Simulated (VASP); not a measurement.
# CsIrF6 (R-3) in VASP: further runs

One crystal, CsIrF6, is run at these levels: PBE; tasks: single point.

Everything below comes from runs of VASP 6.6.1. Logs are shortened: lines on timing, memory, paths and dates and some standing lists are left out, and cuts for length are marked.

## (1) Starting point

The structure is trigonal, space group R-3 (No. 148). The conventional cell has a = 7.987 Å, b = 7.987 Å, c = 8.279 Å, α = 90.00°, β = 90.00°, γ = 120.00°. Around F (site symmetry 1) lie 1 Ir at 1.89 Å. Ir (site symmetry -3) has 6 F at 1.89 Å as nearest neighbours. Cs (site symmetry -3) has 12 F at 3.16 to 3.39 Å as nearest neighbours.

The cell was built by a generator and needn't be a form met in nature.

## (2) Single point, PBE

INCAR

```
ALGO     = Normal         # electronic algorithm
EDIFF    = 1E-7           # SCF threshold, eV
ENCUT    = 520            # plane-wave cutoff, eV
GGA      = PE             # functional
ISIF     = 2              # what is computed and relaxed
ISMEAR   = 1              # smearing method
LASPH    = T              # aspherical terms in the spheres
LCHARG   = F              # write CHGCAR
LREAL    = F              # projectors in reciprocal space
LWAVE    = F              # write WAVECAR
NBANDS   = 40             # bands
NELM     = 100            # most SCF steps
PREC     = Accurate       # precision mode
SIGMA    = 0.0656         # smearing width, eV
```

KPOINTS

```
k-points
0
Gamma
  4 4 4
```

POSCAR

```
CsIrF6
1.0
    3.9934190000      2.3056060000      2.7595730000
   -3.9934190000      2.3056060000      2.7595730000
    0.0000000000     -4.6112010000      2.7595730000
F Ir Cs
6 1 1
Direct
    0.1926000000      0.9201000000      0.2905000000
    0.2905000000      0.1926000000      0.9201000000
    0.9201000000      0.2905000000      0.1926000000
    0.8074000000      0.0799000000      0.7095000000
    0.7095000000      0.8074000000      0.0799000000
    0.0799000000      0.7095000000      0.8074000000
    0.0000000000      0.0000000000      0.0000000000
    0.5000000000      0.5000000000      0.5000000000
```

Potentials or basis: VASP PAW PBE potentials, release 64 (F, Ir, Cs_sv).

The run is started by

```bash
$ cat potpaw_PBE.64/F/POTCAR potpaw_PBE.64/Ir/POTCAR potpaw_PBE.64/Cs_sv/POTCAR > POTCAR
$ mpirun -np 1 vasp_std > vasp.out
```

OUTCAR:

```text
EDIFF = 1E-7
   ENCUT = 520
   GGA = PE
   ISIF = 2
   ISMEAR = 1
   LASPH = T
   LREAL = F
   NELM = 100
   PREC = Accurate

 ion  position               nearest neighbor table
   1  0.193  0.920  0.291-   7 1.89
   2  0.291  0.193  0.920-   7 1.89
   3  0.920  0.291  0.193-   7 1.89
   4  0.807  0.080  0.709-   7 1.89
   5  0.709  0.807  0.080-   7 1.89
   6  0.080  0.709  0.807-   7 1.89
   7  0.000  0.000  0.000-   1 1.89   4 1.89   3 1.89   6 1.89   5 1.89   2 1.89
   8  0.500  0.500  0.500-

  LATTYP: Found a trigonal (rhomboedric) cell.
 ALAT       =     5.3738680184
 COS(alpha) =    -0.1044492471

  Lattice vectors:

 A1 = (   3.9934190000,   2.3056060000,   2.7595730000)
 A2 = (  -3.9934190000,   2.3056060000,   2.7595730000)
 A3 = (   0.0000000000,  -4.6112010000,   2.7595730000)

Analysis of symmetry for initial positions (statically):
=====================================================================
 Subroutine PRICEL returns:
 Original cell was already a primitive cell.

 Routine SETGRP: Setting up the symmetry group for a
 trigonal (rhombohedral) supercell.

 Subroutine GETGRP returns: Found  6 space group operations
 (whereof  6 operations were pure point group operations)
 out of a pool of 12 trial point group operations.

The static configuration has the point symmetry S_6 .

Analysis of symmetry for dynamics (positions and initial velocities):
=====================================================================
 Subroutine PRICEL returns:
 Original cell was already a primitive cell.

 Routine SETGRP: Setting up the symmetry group for a
 trigonal (rhombohedral) supercell.

 Subroutine GETGRP returns: Found  6 space group operations
 (whereof  6 operations were pure point group operations)
 out of a pool of 12 trial point group operations.

The dynamic configuration has the point symmetry S_6 .

 Subroutine INISYM returns: Found  6 space group operations
 (whereof  6 operations are pure point group operations),
 and found     1 'primitive' translations

----------------------------------------------------------------------------------------

                                     Primitive cell

  volume of cell :     152.4482

  direct lattice vectors                    reciprocal lattice vectors
     3.993419000  2.305606000  2.759573000     0.125205995  0.072287690  0.120791539
    -3.993419000  2.305606000  2.759573000    -0.125205995  0.072287690  0.120791539
     0.000000000 -4.611201000  2.759573000     0.000000000 -0.144575380  0.120791827

  length of vectors
     5.373868018  5.373868018  5.373864327     0.188394923  0.188394923  0.188395079

  position of ions in fractional coordinates (direct lattice)
     0.192600000  0.920100000  0.290500000
     0.290500000  0.192600000  0.920100000
     0.920100000  0.290500000  0.192600000
     0.807400000  0.079900000  0.709500000
     0.709500000  0.807400000  0.079900000
     0.079900000  0.709500000  0.807400000
     0.000000000  0.000000000  0.000000000
     0.500000000  0.500000000  0.500000000

  ion indices of the primitive-cell ions
   primitive index   ion index
                 1           1
                 2           2
                 3           3
                 4           4
                 5           5
                 6           6
                 7           7
                 8           8

----------------------------------------------------------------------------------------

 KPOINTS: k-points

Automatic generation of k-mesh.
 Grid dimensions read from file:
 generate k-points for:    4    4    4

 Generating k-lattice:

  Cartesian coordinates                     Fractional coordinates (reciprocal lattice)
     0.031301499  0.018071922  0.030197885     0.250000000  0.000000000  0.000000000
    -0.031301499  0.018071922  0.030197885     0.000000000  0.250000000  0.000000000
     0.000000000 -0.036143845  0.030197957     0.000000000  0.000000000  0.250000000

  Length of vectors
     0.047098731  0.047098731  0.047098770

  Shift w.r.t. Gamma in fractional coordinates (k-lattice)
     0.000000000  0.000000000  0.000000000

 Subroutine IBZKPT returns following result:
 ===========================================

 Found     14 irreducible k-points:

 Following reciprocal coordinates:
            Coordinates               Weight
  0.000000  0.000000  0.000000      1.000000
  0.250000  0.000000  0.000000      6.000000
  0.500000  0.000000  0.000000      3.000000
  0.250000  0.250000  0.000000      6.000000
  0.500000  0.250000 -0.000000      6.000000
  0.500000 -0.000000 -0.250000      6.000000
 -0.250000  0.250000  0.000000      6.000000
  0.500000  0.500000  0.000000      3.000000
  0.250000  0.250000  0.250000      2.000000
  0.500000  0.250000  0.250000      6.000000
 -0.250000  0.250000  0.250000      6.000000
  0.500000  0.500000  0.250000      6.000000
 -0.250000  0.500000  0.250000      6.000000
  0.500000  0.500000  0.500000      1.000000
   k-points           NKPTS =     14   k-points in BZ     NKDIM =     14   number of bands    NBANDS=     40
   number of dos      NEDOS =    301   number of ions     NIONS =      8
   total plane-waves  NPLWV =  64000
   dimension x,y,z NGX =    40 NGY =   40 NGZ =   40
   dimension x,y,z NGXF=    80 NGYF=   80 NGZF=   80
   ions per type =               6   1   1
   NGX,Y,Z   is equivalent  to a cutoff of  12.37, 12.37, 12.37 a.u.
   NGXF,Y,Z  is equivalent  to a cutoff of  24.75, 24.75, 24.75 a.u.
 SYSTEM =  unknown system
   PREC   = accura    normal or accurate (medium, high low for compatibility)
   ISTART =      0    job   : 0-new  1-cont  2-samecut
   ICHARG =      2    charge: 1-file 2-atom 10-const
   ISPIN  =      1    spin polarized calculation?
   LNONCOLLINEAR =      F non collinear calculations
   LSORBIT =      F    spin-orbit coupling
   LASPH  =      T    aspherical Exc in radial PAW
   ENCUT  =  520.0 eV  38.22 Ry    6.18 a.u.   9.99  9.99  9.99*2*pi/ulx,y,z
   NELM   =    100;   NELMIN=  2; NELMDL= -5     # of ELM steps
   EDIFF  = 0.1E-06   stopping-criterion for ELM
   LREAL  =      F    real-space projection
   EDIFFG = 0.1E-05   stopping-criterion for IOM
   NSW    =      0    number of steps for IOM
   IBRION =     -1    ionic relax: 0-MD 1-quasi-New 2-CG
   NFREE  =      0    steps in history (QN), initial steepest desc. (CG)
   ISIF   =      2    stress and relaxation
   ISYM   =      2    0-nonsym 1-usesym 2-fastsym
   POTIM  = 0.5000    time-step for ionic-motion
   TEBEG  =    0.0;   TEEND  =   0.0 temperature during run
   PSTRESS=    0.0 pullay stress
   NELECT =      60.0000    total number of electrons
   NUPDOWN=      -1.0000    fix difference up-down
   EMIN   =  10.00;   EMAX   =-10.00  energy-range for DOS
   EFERMI =   0.00;   METHOD = LEGACY
   ISMEAR =     1;   SIGMA  =   0.07  broadening in eV -4-tet -1-fermi 0-gaus
   EFERMI_NEDOS =   21; number of points for ismear=-14 and -15
   IALGO  =     38    algorithm
   IMIX   =      4    mixing-type and parameters
     AMIX     =   0.40;   BMIX     =  1.00
     AMIX_MAG =   1.60;   BMIX_MAG =  1.00
  volume/ion in A,a.u.               =      19.06       128.60
  Fermi-wavevector in a.u.,A,eV,Ry     =   1.199733  2.267166 19.583657  1.439358
  Thomas-Fermi vector in A             =   2.335587
   LORBIT       =      0    0 simple, 1 ext, 2 COOP (PROOUT), +10 PAW based schemes
   GGA     = PE    functional components
   LHFCALC =     F    Hartree Fock is set to
   AEXX    =    0.0000 exact exchange contribution
   IVDW    =     0    specifies the selected vdW correction
   LEPSILON=     F    determine dielectric tensor
   LRPA    =     F    only Hartree local field effects (RPA)
 non-spin polarized calculation
 Methfessel and Paxton  Order N= 1 SIGMA  =   0.07
  energy-cutoff  :      520.00
  volume of cell :      152.45
 maximum number of plane-waves:      4119
   NGX = 19   NGY = 19   NGZ = 19

 number of electron      60.0000076 magnetization

 Free energy of the ion-electron system (eV)
  ---------------------------------------------------
  ext. energy  EPLUGINS =         0.00000000
  ---------------------------------------------------
  free energy    TOTEN  =       -35.76848798 eV

  energy without entropy =      -35.75623057  energy(sigma->0) =      -35.76440218

 E-fermi :  -1.1390     XC(G=0):  -8.2652

 val. band max:       -1.1484488895   @ k =   0.2500   0.2500   0.2500
 cond. band min:      -1.1356168279   @ k =  -0.2500   0.2500   0.0000
 fundamental gap:      0.0128320616
 Fermi energy:        -1.1389655592

 k-point     1 :       0.0000    0.0000    0.0000
  band No.  band energies     occupation
      1     -24.1921      2.00000
      2     -23.7893      2.00000
      3     -23.7893      2.00000
      4     -23.4450      2.00000
      5     -23.4351      2.00000
      6     -23.4351      2.00000
[... 32 lines left out ...]
     39       8.3504      0.00000
     40      10.1611      0.00000

 k-point     2 :       0.2500    0.0000    0.0000
  band No.  band energies     occupation
      1     -24.1732      2.00000
      2     -23.7953      2.00000
      3     -23.7868      2.00000
      4     -23.4666      2.00000
      5     -23.4396      2.00000
      6     -23.4268      2.00000
[... 32 lines left out ...]
     39       8.3435      0.00000
     40       8.9619      0.00000

 k-point     3 :       0.5000    0.0000    0.0000
  band No.  band energies     occupation
      1     -24.1535      2.00000
      2     -23.8005      2.00000
      3     -23.7836      2.00000
      4     -23.4946      2.00000
      5     -23.4398      2.00000
      6     -23.4188      2.00000
[... 32 lines left out ...]
     39       8.3623      0.00000
     40       8.7475      0.00000

 k-point     4 :       0.2500    0.2500    0.0000
  band No.  band energies     occupation
      1     -24.1548      2.00000
      2     -23.7975      2.00000
      3     -23.7884      2.00000
      4     -23.4718      2.00000
      5     -23.4515      2.00000
      6     -23.4257      2.00000
[... 32 lines left out ...]
     39       8.1391      0.00000
     40       9.3348      0.00000
[... 342 lines left out ...]
     39       8.6948      0.00000
     40       8.9480      0.00000

 k-point    13 :      -0.2500    0.5000    0.2500
  band No.  band energies     occupation
      1     -24.1239      2.00000
      2     -23.8069      2.00000
      3     -23.7969      2.00000
      4     -23.4857      2.00000
      5     -23.4471      2.00000
      6     -23.4287      2.00000
[... 32 lines left out ...]
     39       8.4240      0.00000
     40       8.7874      0.00000

 k-point    14 :       0.5000    0.5000    0.5000
  band No.  band energies     occupation
      1     -24.0932      2.00000
      2     -23.8086      2.00000
      3     -23.8086      2.00000
      4     -23.4953      2.00000
      5     -23.4414      2.00000
      6     -23.4414      2.00000
[... 32 lines left out ...]
     39       8.5804      0.00000
     40       9.2517      0.00000

------------------------ aborting loop because EDIFF is reached ----------------------------------------

  FORCE on cell =-STRESS in cart. coord.  units (eV):
  Direction    XX          YY          ZZ          XY          YZ          ZX
  --------------------------------------------------------------------------------------
  -------------------------------------------------------------------------------------
  Total        2.6707074      2.6707092      2.4718634      0.0000048      0.0000033      0.0000000
  in kB       28.0681939     28.0682133     25.9784137      0.0000504      0.0000345      0.0000000
  external PRESSURE =      27.3716069 kB  Pullay stress =       0.0000000 kB

 VOLUME and BASIS-vectors are now :
 -----------------------------------------------------------------------------
  energy-cutoff  :      520.00
  volume of cell :      152.45
      direct lattice vectors                 reciprocal lattice vectors
     3.993419000  2.305606000  2.759573000     0.125205995  0.072287690  0.120791539
    -3.993419000  2.305606000  2.759573000    -0.125205995  0.072287690  0.120791539
     0.000000000 -4.611201000  2.759573000     0.000000000 -0.144575380  0.120791827

 POSITION                                       TOTAL-FORCE (eV/Angst)
 -----------------------------------------------------------------------------------
     -2.90521      1.22589      3.87223         0.414061     -0.408711      0.397129
      0.39096     -3.12893      3.87223         0.146924      0.562944      0.397129
      2.51426      1.90305      3.87223        -0.560985     -0.154231      0.397129
      2.90521     -1.22588      4.40649        -0.414061      0.408711     -0.397129
     -0.39096      3.12894      4.40649        -0.146924     -0.562944     -0.397129
     -2.51426     -1.90304      4.40649         0.560985      0.154231     -0.397129
      0.00000      0.00000      0.00000         0.000000      0.000000     -0.000000
      0.00000      0.00001      4.13936         0.000000      0.000000     -0.000000
 -----------------------------------------------------------------------------------
    total drift:                                0.000000     -0.000000      0.000000

  FREE ENERGIE OF THE ION-ELECTRON SYSTEM (eV)
  ---------------------------------------------------
  free  energy   TOTEN  =       -35.7684879801 eV

  energy  without entropy=      -35.7562305733  energy(sigma->0) =      -35.76440218
```

It took 4.7 min on 1 thread of Intel Xeon Platinum 8375C at 2.90GHz (Ice Lake), shared host; peak memory 0.28 GiB.

What came out:

- Free energy: -35.7685 eV
- Pressure: 2.7 GPa
- Largest force: 0.704 eV/Å
- Band gap on the k mesh: none (metal or under the smearing width)

Forces on the atoms (eV/Å):
```
F    0.414 -0.409  0.397
F    0.147  0.563  0.397
F   -0.561 -0.154  0.397
F   -0.414  0.409 -0.397
F   -0.147 -0.563 -0.397
F    0.561  0.154 -0.397
Ir   0.000  0.000  0.000
Cs   0.000  0.000  0.000
```

## (3) Single point, PBE

INCAR

```
SYSTEM = CsIrF6
  PREC = Accurate
  ENCUT = 520
  EDIFF = 1E-6
  ISMEAR = 1
  SIGMA = 0.0656
  LREAL = .FALSE.
  LASPH = .TRUE.
  NELM = 100
  ALGO = Normal
  ISIF = 2
  LWAVE = .FALSE.
  LCHARG = .FALSE.
  GGA = PE
  NBANDS = 40
```

KPOINTS

```
Automatic mesh
0
G
  4 4 4
  0 0 0
```

POSCAR is that of step 2.

Potentials or basis: VASP PAW PBE potentials, release 64 (F, Ir, Cs_sv).

The run is started by

```bash
$ cat potpaw_PBE.64/F/POTCAR potpaw_PBE.64/Ir/POTCAR potpaw_PBE.64/Cs_sv/POTCAR > POTCAR
$ mpirun -np 1 vasp_std > vasp.out
```

Run time: 3.2 min. Hardware: 1 thread of Intel Xeon Platinum 8375C at 2.90GHz (Ice Lake), shared host; peak memory 0.28 GiB.

Results (log left out):

```
Free energy            : -35.7685 eV
Pressure               : 2.7 GPa
Largest force          : 0.705 eV/Å
Band gap on the k mesh : none (metal or under the smearing width)
```

Forces in eV/Å, atoms in the order of the input:
```
F    0.416 -0.410  0.395
F    0.147  0.565  0.395
F   -0.563 -0.155  0.395
F   -0.416  0.410 -0.395
F   -0.147 -0.565 -0.395
F    0.563  0.155 -0.395
Ir   0.000  0.000  0.000
Cs   0.000  0.000  0.000
```

Stress tensor (GPa, compression positive):
```
2.87 0.00 0.00
0.00 2.87 0.00
0.00 0.00 2.47
```

Levels at points of the mesh, in eV from the Fermi level:
```tsv
k point	band 28	band 29	band 30	band 31	band 32	band 33
(0.00, 0.00, 0.00)	-2.60	-0.10	-0.10	0.02	3.63	3.63
(0.50, 0.00, 0.00)	-2.61	-0.10	0.01	0.04	3.72	3.76
(0.50, 0.50, 0.00)	-2.64	-0.12	-0.07	0.07	3.54	3.71
(0.50, 0.50, 0.50)	-2.65	-0.07	0.04	0.04	3.65	3.65
```

## (4) Single point, PBE

INCAR

```
SYSTEM = CsIrF6
ALGO = Fast
EDIFF = 1E-6
ENCUT = 520
GGA = PE
ISIF = 2
ISMEAR = 1
LASPH = .True.
LCHARG = .False.
LREAL = .False.
LWAVE = .False.
NBANDS = 40
NELM = 100
PREC = Accurate
SIGMA = 0.0656
```

KPOINTS

```
k-points
0
Gamma
  4 4 4
  0 0 0
```

POSCAR is that of step 3.

The run is started by

```bash
$ cat potpaw_PBE.64/F/POTCAR potpaw_PBE.64/Ir/POTCAR potpaw_PBE.64/Cs_sv/POTCAR > POTCAR
$ mpirun -np 1 vasp_std > vasp.out
```

Wall time 3.3 min (1 thread of Intel Xeon Platinum 8375C at 2.90GHz (Ice Lake), shared host); peak memory 0.28 GiB.

It converged, with:

```yaml
Free_energy: -35.7686 eV
Pressure: 2.7 GPa
Largest_force: 0.705 eV/Å
Band_gap_on_the_k_mesh: none (metal or under the smearing width)
```

Forces on the atoms (eV/Å):
```
F    0.417 -0.411  0.392
F    0.148  0.567  0.392
F   -0.565 -0.156  0.392
F   -0.417  0.411 -0.392
F   -0.148 -0.567 -0.392
F    0.565  0.156 -0.392
Ir   0.000  0.000  0.000
Cs   0.000  0.000  0.000
```

Stress tensor (GPa, compression positive):
```
2.93 0.00 0.00
0.00 2.93 0.00
0.00 0.00 2.34
```

Levels at points of the mesh, in eV from the Fermi level:
| k point | band 28 | band 29 | band 30 | band 31 | band 32 | band 33 |
| --- | --- | --- | --- | --- | --- | --- |
| (0.00, 0.00, 0.00) | -2.60 | -0.10 | -0.10 | 0.02 | 3.63 | 3.63 |
| (0.50, 0.00, 0.00) | -2.61 | -0.10 | 0.01 | 0.04 | 3.72 | 3.76 |
| (0.50, 0.50, 0.00) | -2.64 | -0.12 | -0.07 | 0.07 | 3.54 | 3.71 |
| (0.50, 0.50, 0.50) | -2.65 | -0.07 | 0.04 | 0.04 | 3.65 | 3.65 |
